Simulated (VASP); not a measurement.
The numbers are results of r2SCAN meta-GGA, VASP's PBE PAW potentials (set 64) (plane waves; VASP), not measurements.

The input files of a VASP run:

**KPOINTS_OPT**
```
k-points along high-symmetry lines
6
Line-mode
Reciprocal
  0.000000   0.000000   0.000000 ! GAMMA
  0.500000   0.000000   0.000000 ! M

  0.500000   0.000000   0.000000 ! M
  0.333333   0.333333   0.000000 ! K

  0.333333   0.333333   0.000000 ! K
  0.000000   0.000000   0.000000 ! GAMMA

  0.000000   0.000000   0.000000 ! GAMMA
  0.000000   0.000000   0.500000 ! A

  0.000000   0.000000   0.500000 ! A
  0.500000   0.000000   0.500000 ! L

  0.500000   0.000000   0.500000 ! L
  0.333333   0.333333   0.500000 ! H

  0.333333   0.333333   0.500000 ! H
  0.000000   0.000000   0.500000 ! A

  0.500000   0.000000   0.500000 ! L
  0.500000   0.000000   0.000000 ! M

  0.333333   0.333333   0.500000 ! H
  0.333333   0.333333   0.000000 ! K
```

File KPOINTS:
```
Automatic mesh
0
Gamma
7 7 4
0 0 0
```

### INCAR
```
! general
SYSTEM =Sr(ZnAs)2
PREC   =Accurate
ENCUT  =400
LREAL  =.FALSE.
LASPH  =.TRUE.

! electronic loop
EDIFF  =1E-7
NELM   =100
ALGO   =Normal
LMAXMIX=4
LMIXTAU=.TRUE.

! smearing
ISMEAR =-5

! functional
METAGGA=R2SCAN

! ions
ISIF   =2

! output
LWAVE  =.FALSE.
LCHARG =.FALSE.
LORBIT =11
NEDOS  =601

! other
LEFG   =.TRUE.
```

File POSCAR:
```
Sr(ZnAs)2
1
    4.2120527268     0.0000000000     0.0000000000
   -2.1060263633     3.6477444847     0.0000000000
    0.0000000000     0.0000000000     7.2694339321
Sr Zn As
1 2 2
Direct
  0.0000000000   0.0000000000   0.0000000000
  0.6666670000   0.3333330000   0.3713403901
  0.3333330000   0.6666670000   0.6286596099
  0.6666670000   0.3333330000   0.7279383698
  0.3333330000   0.6666670000   0.2720616302
```

POTCAR, in this order: Sr_sv Zn As (PBE.64 set). Program: vasp_std.

Output

OUTCAR:
```
 ion  position               nearest neighbor table
   1  0.000  0.000  0.000-   4 3.13   5 3.13   5 3.13   4 3.13   4 3.13   5 3.13   2 3.63   3 3.63
                             3 3.63   2 3.63   3 3.63   2 3.63
   2  0.667  0.333  0.371-   5 2.54   5 2.54   5 2.54   4 2.59   1 3.63   1 3.63   1 3.63
   3  0.333  0.667  0.629-   4 2.54   4 2.54   4 2.54   5 2.59   1 3.63   1 3.63   1 3.63
   4  0.667  0.333  0.728-   3 2.54   3 2.54   3 2.54   2 2.59   1 3.13   1 3.13   1 3.13
   5  0.333  0.667  0.272-   2 2.54   2 2.54   2 2.54   3 2.59   1 3.13   1 3.13   1 3.13
  LATTYP: Found a hexagonal cell.
 ALAT       =     4.2120527268
 C/A-ratio  =     1.7258648938
 Subroutine PRICEL returns:
 Original cell was already a primitive cell.
 Subroutine GETGRP returns: Found 12 space group operations
The static configuration has the point symmetry D_3d.
The dynamic configuration has the point symmetry D_3d.
 Subroutine INISYM returns: Found 12 space group operations
 Subroutine IBZKPT returns following result:
 Found     28 irreducible k-points:

 Following reciprocal coordinates:
            Coordinates               Weight
  0.000000  0.000000  0.000000      1.000000
  0.142857 -0.000000  0.000000      6.000000
  0.285714  0.000000  0.000000      6.000000
  0.428571 -0.000000  0.000000      6.000000
  0.142857  0.142857  0.000000      6.000000
  0.285714  0.142857  0.000000     12.000000
  0.428571  0.142857  0.000000      6.000000
  0.285714  0.285714  0.000000      6.000000
  0.000000  0.000000  0.250000      2.000000
  0.142857 -0.000000  0.250000      6.000000
  0.000000  0.142857  0.250000      6.000000
  0.285714  0.000000  0.250000      6.000000
  0.000000  0.285714  0.250000      6.000000
  0.428571 -0.000000  0.250000      6.000000
  0.000000  0.428571  0.250000      6.000000
  0.142857  0.142857  0.250000     12.000000
  0.285714  0.142857  0.250000     12.000000
 -0.142857  0.428571  0.250000     12.000000
  0.428571  0.142857  0.250000     12.000000
...
```

OSZICAR:
```
       N       E                     dE             d eps       ncg     rms          rms(c)
DAV:   1     0.219068837784E+03    0.21907E+03   -0.18507E+04  1456   0.161E+03
DAV:   2    -0.502216033532E+02   -0.26929E+03   -0.26493E+03  1506   0.351E+02
DAV:   3    -0.741552146625E+02   -0.23934E+02   -0.23733E+02  1788   0.111E+02
DAV:   4    -0.749403948840E+02   -0.78518E+00   -0.78317E+00  2526   0.156E+01
DAV:   5    -0.749483575489E+02   -0.79627E-02   -0.79566E-02  1874   0.139E+00    0.178E+01
DAV:   6    -0.692916121008E+02    0.56567E+01   -0.81805E+00  2218   0.483E+01    0.104E+01
DAV:   7    -0.654938252947E+02    0.37978E+01   -0.20852E+00  1584   0.158E+01    0.315E+00
DAV:   8    -0.661927316659E+02   -0.69891E+00   -0.14040E+00  1582   0.726E+00    0.370E+00
DAV:   9    -0.662663989769E+02   -0.73667E-01   -0.26465E-01  1542   0.406E+00    0.129E+00
DAV:  10    -0.663442098308E+02   -0.77811E-01   -0.12856E-01  1610   0.230E+00    0.278E-01
DAV:  11    -0.663419729342E+02    0.22369E-02   -0.48947E-02  1526   0.158E+00    0.563E-01
DAV:  12    -0.663643556270E+02   -0.22383E-01   -0.89524E-03  1552   0.609E-01    0.128E-01
DAV:  13    -0.663663073106E+02   -0.19517E-02   -0.78016E-03  1496   0.647E-01    0.103E-01
DAV:  14    -0.663666157164E+02   -0.30841E-03   -0.21185E-03  1680   0.326E-01    0.474E-02
DAV:  15    -0.663671165018E+02   -0.50079E-03   -0.12839E-04  1960   0.890E-02    0.379E-02
DAV:  16    -0.663678424098E+02   -0.72591E-03   -0.26066E-04  1516   0.118E-01    0.977E-03
DAV:  17    -0.663679290989E+02   -0.86689E-04   -0.32402E-05  2034   0.452E-02    0.472E-03
DAV:  18    -0.663679392518E+02   -0.10153E-04   -0.16631E-05  1506   0.342E-02    0.334E-03
DAV:  19    -0.663679440458E+02   -0.47940E-05   -0.25683E-06  1606   0.151E-02    0.257E-03
DAV:  20    -0.663679418571E+02    0.21887E-05   -0.33837E-07  1416   0.525E-03    0.173E-03
DAV:  21    -0.663679415156E+02    0.34149E-06   -0.29069E-07  1158   0.426E-03    0.127E-03
DAV:  22    -0.663679414519E+02    0.63758E-07   -0.10865E-07  1066   0.248E-03
   1 F= -.66367941E+02 E0= -.66367941E+02  d E =0.000000E+00
       N       E                     dE             ncg
       N       E                     dE             ncg
```

### OUTCAR
```
------------------------ aborting loop because EDIFF is reached ----------------------------------------
  FORCE on cell =-STRESS in cart. coord.  units (eV):
  Direction    XX          YY          ZZ          XY          YZ          ZX
  --------------------------------------------------------------------------------------
  Total        0.0066626      0.0066626      0.0257055      0.0000000     -0.0000000     -0.0000000
  in kB        0.0955730      0.0955730      0.3687384      0.0000000     -0.0000000     -0.0000000
  external PRESSURE =       0.1866281 kB  Pullay stress =       0.0000000 kB
  volume of cell :      111.69
      direct lattice vectors                 reciprocal lattice vectors
     4.212052727  0.000000000  0.000000000     0.237413932  0.137071004  0.000000000
    -2.106026363  3.647744485  0.000000000     0.000000000  0.274142009  0.000000000
     0.000000000  0.000000000  7.269433932     0.000000000  0.000000000  0.137562293
 POSITION                                       TOTAL-FORCE (eV/Angst)
 -----------------------------------------------------------------------------------
      0.00000      0.00000      0.00000         0.000000      0.000000      0.000000
      2.10603      1.21591      2.69943         0.000000      0.000000      0.001264
     -0.00000      2.43183      4.57000        -0.000000     -0.000000     -0.001264
      2.10603      1.21591      5.29170         0.000000     -0.000000     -0.004968
     -0.00000      2.43183      1.97773        -0.000000      0.000000      0.004968
 -----------------------------------------------------------------------------------
    total drift:                                0.000000      0.000000      0.000000
  FREE ENERGIE OF THE ION-ELECTRON SYSTEM (eV)
  ---------------------------------------------------
  free  energy   TOTEN  =       -66.3679414519 eV

  energy  without entropy=      -66.3679414519  energy(sigma->0) =      -66.36794145

 total charge

# of ion       s       p       d       tot
------------------------------------------
    1        2.011   5.863   0.219   8.093
    2        0.525   0.439   9.774  10.739
    3        0.525   0.439   9.774  10.739
    4        1.197   1.666   0.021   2.884
    5        1.197   1.666   0.021   2.884
--------------------------------------------------
tot          5.455  10.074  19.809  35.338

 Electric field gradients after diagonalization (V/A^2)
 (convention: |V_zz| > |V_xx| > |V_yy|)
----------------------------------------------------------------------
 ion       V_xx      V_yy      V_zz     asymmetry (V_yy - V_xx)/ V_zz
----------------------------------------------------------------------
   1       5.346     5.345   -10.691       0.000
   2      -4.220    -4.213     8.433       0.001
   3      -4.220    -4.213     8.433       0.001
   4      12.203    12.203   -24.406       0.000
   5      12.203    12.203   -24.406       0.000
```
(Selected blocks of OUTCAR.)

The structure comes from a computed database's SrZn2As2 entry (P-3m1); how it stands against other phases isn't given here. It was relaxed first.
